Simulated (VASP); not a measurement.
Calculation: PBEsol GGA, VASP's PBE PAW potentials (set 64) (plane waves; VASP).

VASP input:

POSCAR:
```
SiO2
1
    5.0215301133     0.0000000000    -0.0000000000
   -0.0000000000     5.0215301133     0.0000000000
    0.0000000000    -0.0000000000     7.0117193335
Si O
4 8
Direct
  0.2007131562   0.2007131562   0.0000000000
  0.2992868438   0.7007131562   0.7500000000
  0.7992868438   0.7992868438   0.5000000000
  0.7007131562   0.2992868438   0.2500000000
  0.6038068606   0.7391067898   0.6788234439
  0.7608932102   0.1038068606   0.4288234439
  0.3961931394   0.2608932102   0.1788234439
  0.2391067898   0.8961931394   0.9288234439
  0.1038068606   0.7608932102   0.5711765561
  0.2608932102   0.3961931394   0.8211765561
  0.8961931394   0.2391067898   0.0711765561
  0.7391067898   0.6038068606   0.3211765561
```

INCAR:
```
# general
SYSTEM  = SiO2
PREC    = Accurate
ENCUT   = 520   # plane-wave cut-off (eV)
LREAL   = .FALSE.
LASPH   = .TRUE.   # aspherical one-centre terms
NBANDS  = 117

# electronic loop
EDIFF   = 1E-7   # SCF stop (eV)
NELM    = 100
ALGO    = Normal

# smearing
ISMEAR  = 0
SIGMA   = 0.01

# functional
GGA     = PS

# output
LWAVE   = .FALSE.
LCHARG  = .FALSE.
NEDOS   = 1001   # DOS grid

# other
LOPTICS = .TRUE.
CSHIFT  = 0.1
```

**KPOINTS**
```
Automatic mesh
0
Gamma
6 6 4
0 0 0
```

POTCAR, in this order: Si O (PBE.64 set). Program: vasp_std.

The run wrote:

File OUTCAR:
```
 ion  position               nearest neighbor table
   1  0.201  0.201  0.000-   8 1.62  11 1.62  10 1.62   7 1.62   2 3.10   4 3.10   2 3.10   4 3.10
  LATTYP: Found a simple tetragonal cell.
 ALAT       =     5.0215301133
 C/A-ratio  =     1.3963312328
 Subroutine PRICEL returns:
 Original cell was already a primitive cell.
 Subroutine GETGRP returns: Found  8 space group operations
The static configuration has the point symmetry C_2 .
 The point group associated with its full space group is D_4 .
The dynamic configuration has the point symmetry C_2 .
 Subroutine INISYM returns: Found  8 space group operations
 Subroutine IBZKPT returns following result:
 Found     30 irreducible k-points:

 Following reciprocal coordinates:
            Coordinates               Weight
  0.000000  0.000000  0.000000      1.000000
  0.166667  0.000000  0.000000      4.000000
  0.333333  0.000000  0.000000      4.000000
  0.500000  0.000000  0.000000      2.000000
  0.166667  0.166667  0.000000      4.000000
  0.333333  0.166667  0.000000      8.000000
  0.500000  0.166667  0.000000      4.000000
  0.333333  0.333333  0.000000      4.000000
  0.500000  0.333333  0.000000      4.000000
  0.500000  0.500000  0.000000      1.000000
  0.000000  0.000000  0.250000      2.000000
  0.166667  0.000000  0.250000      8.000000
  0.333333  0.000000  0.250000      8.000000
  0.500000  0.000000  0.250000      4.000000
  0.166667  0.166667  0.250000      8.000000
  0.333333  0.166667  0.250000     16.000000
  0.500000  0.166667  0.250000      8.000000
  0.333333  0.333333  0.250000      8.000000
  0.500000  0.333333  0.250000      8.000000
  0.500000  0.500000  0.250000      2.000000
  0.000000  0.000000  0.500000      1.000000
  0.166667  0.000000  0.500000      4.000000
  0.333333  0.000000  0.500000      4.000000
  0.500000  0.000000  0.500000      2.000000
  0.166667  0.166667  0.500000      4.000000
  0.333333  0.166667  0.500000      8.000000
  0.500000  0.166667  0.500000      4.000000
  0.333333  0.333333  0.500000      4.000000
  0.500000  0.333333  0.500000      4.000000
  0.500000  0.500000  0.500000      1.000000
   k-points           NKPTS =     30   k-points in BZ     NKDIM =     30   number of bands    NBANDS=    117
   number of dos      NEDOS =   1001   number of ions     NIONS =     12
   total plane-waves  NPLWV =  86400
   dimension x,y,z NGX =    40 NGY =   40 NGZ =   54
   dimension x,y,z NGXF=    80 NGYF=   80 NGZF=  108
   ions per type =               4   8
   PREC   = accura    normal or accurate (medium, high low for compatibility)
   ISTART =      0    job   : 0-new  1-cont  2-samecut
   ICHARG =      2    charge: 1-file 2-atom 10-const
   ISPIN  =      1    spin polarized calculation?
   LNONCOLLINEAR =      F non collinear calculations
   LSORBIT =      F    spin-orbit coupling
   INIWAV =      1    electr: 0-lowe 1-rand  2-diag
   ENCUT  =  520.0 eV  38.22 Ry    6.18 a.u.   9.34  9.34 13.04*2*pi/ulx,y,z
   NELM   =    100;   NELMIN=  2; NELMDL= -5     # of ELM steps
   EDIFF  = 0.1E-06   stopping-criterion for ELM
   LREAL  =      F    real-space projection
   NLSPLINE    = F    spline interpolate recip. space projectors
   LMAXMIX     =    2 max onsite mixed and CHGCAR
   VOSKOWN=      0    Vosko Wilk Nusair interpolation
   EDIFFG = 0.1E-05   stopping-criterion for IOM
   NSW    =      0    number of steps for IOM
   NBLOCK =      1;   KBLOCK =      1    inner block; outer block
   IBRION =     -1    ionic relax: 0-MD 1-quasi-New 2-CG
   NFREE  =      0    steps in history (QN), initial steepest desc. (CG)
   ISIF   =      2    stress and relaxation
   ISYM   =      2    0-nonsym 1-usesym 2-fastsym
   TEIN   =    0.0    initial temperature
...
```

### OSZICAR
```
       N       E                     dE             d eps       ncg     rms          rms(c)
DAV:   1     0.286344168039E+03    0.28634E+03   -0.27102E+04  7028   0.497E+02
DAV:   2    -0.958529158185E+02   -0.38220E+03   -0.36621E+03  8358   0.162E+02
DAV:   3    -0.110430600620E+03   -0.14578E+02   -0.14411E+02  8368   0.264E+01
DAV:   4    -0.110539941865E+03   -0.10934E+00   -0.10932E+00  8232   0.239E+00
DAV:   5    -0.110540878603E+03   -0.93674E-03   -0.93672E-03  8216   0.203E-01    0.285E+01
DAV:   6    -0.988079435857E+02    0.11733E+02   -0.12156E+01  7560   0.115E+01    0.145E+01
DAV:   7    -0.987317851661E+02    0.76158E-01   -0.10306E+00  8312   0.218E+00    0.497E+00
DAV:   8    -0.986835607399E+02    0.48224E-01   -0.44694E-02  7992   0.660E-01    0.195E+00
DAV:   9    -0.986893181063E+02   -0.57574E-02   -0.23868E-02  7728   0.430E-01    0.338E-01
DAV:  10    -0.986935243988E+02   -0.42063E-02   -0.20366E-03  8088   0.970E-02    0.687E-02
DAV:  11    -0.986939038146E+02   -0.37942E-03   -0.19719E-04  8208   0.422E-02    0.441E-02
DAV:  12    -0.986939296260E+02   -0.25811E-04   -0.23685E-05  8192   0.109E-02    0.190E-02
DAV:  13    -0.986939349051E+02   -0.52792E-05   -0.63477E-06  7888   0.731E-03    0.214E-03
DAV:  14    -0.986939353565E+02   -0.45135E-06   -0.31745E-07  8312   0.140E-03    0.201E-03
DAV:  15    -0.986939353615E+02   -0.49722E-08   -0.37514E-08  7056   0.497E-04
   1 F= -.98693935E+02 E0= -.98693935E+02  d E =-.151843E-27
 imaginary and real dielectric function
```

File OUTCAR:
```
------------------------ aborting loop because EDIFF is reached ----------------------------------------
  FORCE on cell =-STRESS in cart. coord.  units (eV):
  Direction    XX          YY          ZZ          XY          YZ          ZX
  --------------------------------------------------------------------------------------
  Total        0.2046191      0.2046191      0.0221042      0.0000000      0.0000000      0.0000000
  in kB        1.8542153      1.8542153      0.2003038      0.0000000      0.0000000      0.0000000
  external PRESSURE =       1.3029115 kB  Pullay stress =       0.0000000 kB
  volume of cell :      176.81
      direct lattice vectors                 reciprocal lattice vectors
     5.021530113  0.000000000  0.000000000     0.199142488  0.000000000  0.000000000
     0.000000000  5.021530113  0.000000000     0.000000000  0.199142488  0.000000000
     0.000000000  0.000000000  7.011719334     0.000000000  0.000000000  0.142618373
 POSITION                                       TOTAL-FORCE (eV/Angst)
 -----------------------------------------------------------------------------------
      1.00789      1.00789      0.00000         0.007792      0.007792     -0.000000
      1.50288      3.51865      5.25879        -0.007792      0.007792     -0.000000
      4.01364      4.01364      3.50586        -0.007792     -0.007792     -0.000000
      3.51865      1.50288      1.75293         0.007792     -0.007792     -0.000000
      3.03203      3.71145      4.75972         0.003655      0.006898     -0.002013
      3.82085      0.52127      3.00679        -0.006898      0.003655     -0.002013
      1.98950      1.31008      1.25386        -0.003655     -0.006898     -0.002013
      1.20068      4.50026      6.51265         0.006898     -0.003655     -0.002013
      0.52127      3.82085      4.00493         0.003655     -0.006898      0.002013
      1.31008      1.98950      5.75786        -0.006898     -0.003655      0.002013
      4.50026      1.20068      0.49907        -0.003655      0.006898      0.002013
      3.71145      3.03203      2.25200         0.006898      0.003655      0.002013
 -----------------------------------------------------------------------------------
    total drift:                               -0.000000      0.000000      0.000000
  FREE ENERGIE OF THE ION-ELECTRON SYSTEM (eV)
  ---------------------------------------------------
  free  energy   TOTEN  =       -98.6939353615 eV

  energy  without entropy=      -98.6939353615  energy(sigma->0) =      -98.69393536

 plasma frequency squared (from intraband transitions) (eV^2)
  --------------------------------------------------------------------------------------
       0.000       0.000       0.000
       0.000       0.000       0.000
       0.000      -0.000       0.000

 plasma frequency squared (from interband transitions, int dw w eps(2)(w)) (eV^2)
  --------------------------------------------------------------------------------------
     315.363       0.000       0.000       0.000       0.000       0.000
       0.000      -0.000     315.363       0.000      -0.000      -0.000
       0.000      -0.000      -0.000       0.000     318.419       0.000
```
(Selected blocks of OUTCAR.)

File OUTCAR:
```
 val. band max:       -0.1348366628   @ k =   0.0000   0.0000   0.0000

 cond. band min:       5.4318828672   @ k =   0.0000   0.0000   0.0000


 Fermi energy:        -0.0614150322

 k-point     1 :       0.0000    0.0000    0.0000
  band No.  band energies     occupation
      1     -19.4511      2.00000
      2     -18.5603      2.00000
      3     -18.5603      2.00000
      4     -17.4033      2.00000
      5     -17.3583      2.00000
      6     -17.3518      2.00000
      7     -17.3409      2.00000
      8     -17.3409      2.00000
      9      -9.6521      2.00000
     10      -7.5393      2.00000
     11      -7.5393      2.00000
     12      -5.9185      2.00000
     13      -5.8102      2.00000
     14      -5.8102      2.00000
     15      -5.3211      2.00000
     16      -5.1763      2.00000
     17      -3.0682      2.00000
     18      -3.0526      2.00000
     19      -3.0526      2.00000
     20      -2.5099      2.00000
     21      -2.4112      2.00000
     22      -2.1495      2.00000
     23      -1.9409      2.00000
     24      -1.8950      2.00000
     25      -1.8950      2.00000
     26      -1.4271      2.00000
     27      -1.4271      2.00000
     28      -1.3426      2.00000
     29      -0.7994      2.00000
     30      -0.4148      2.00000
     31      -0.4148      2.00000
     32      -0.1348      2.00000
     33       5.4319      0.00000
     34       8.4945      0.00000
     35       8.4945      0.00000
     36       8.8603      0.00000
     37       8.8603      0.00000
     38       9.2785      0.00000
     39       9.5836      0.00000
     40      10.7468      0.00000
     41      10.7888      0.00000
     42      10.7888      0.00000
     43      10.9674      0.00000
     44      11.0898      0.00000
     45      11.3982      0.00000
     46      11.9069      0.00000
     47      11.9069      0.00000
     48      12.3204      0.00000
     49      12.3204      0.00000
     50      12.6593      0.00000
     51      13.1965      0.00000
...
```

The structure comes from a computed database's SiO2 entry (P4_32_12); how it stands against other phases isn't given here. It was relaxed first.
